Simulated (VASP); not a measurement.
Runs of VASP 6.6.1 on ThSi3. It takes space group Pm-3m (No. 221, cubic). Conventional cell: a = 4.357 Å, b = 4.357 Å, c = 4.357 Å, α = 90.00°, β = 90.00°, γ = 90.00°. Around Th (site symmetry m-3m) lie 12 Si at 3.08 Å. Si (site symmetry 4/mmm) has 4 Th at 3.08 Å and 8 Si at 3.08 Å as nearest neighbours. The cell comes from a database or a generator and needn't be the stable form of this composition.

| cell | gap on the mesh (eV) | pressure (GPa) |
| --- | --- | --- |
| Pm-3m, 20.67 Å³/atom | none | -8.9 |
| Pm-3m, 21.76 Å³/atom | none | (a) |
| Pm-3m, 19.64 Å³/atom | none | -5.1 |
| Pm-3m, 18.66 Å³/atom | none | -0.1 |

Alike in all rows: task single point; level PBEsol; potentials or basis VASP PAW PBE potentials, release 64 (Th, Si); no spin polarisation; k mesh 8 × 8 × 8; cutoff (eV) 520; smearing gaussian 0.05 eV.

Question: Estimate the missing entries.

Answer: (a) -12.0.

Caveats: the PAW data sets were made with another functional, which shifts forces and pressure a little; spin-orbit coupling is left out, which moves the levels of the heavy elements.

A k mesh can miss the band edges, and the runs leave out spin-orbit coupling on Th.

A gap of «none» marks a metal or a gap under the smearing width.

Time and hardware: 4 timed runs behind this (PBEsol single point; inputs of 4 atoms) took 36 to 64 s of wall time each, on one MPI rank of Intel Xeon Platinum 8375C (Ice Lake). Launch command: `mpirun -np 1 vasp_std > vasp.out`. The hosts were shared with other jobs, which can slow a run.
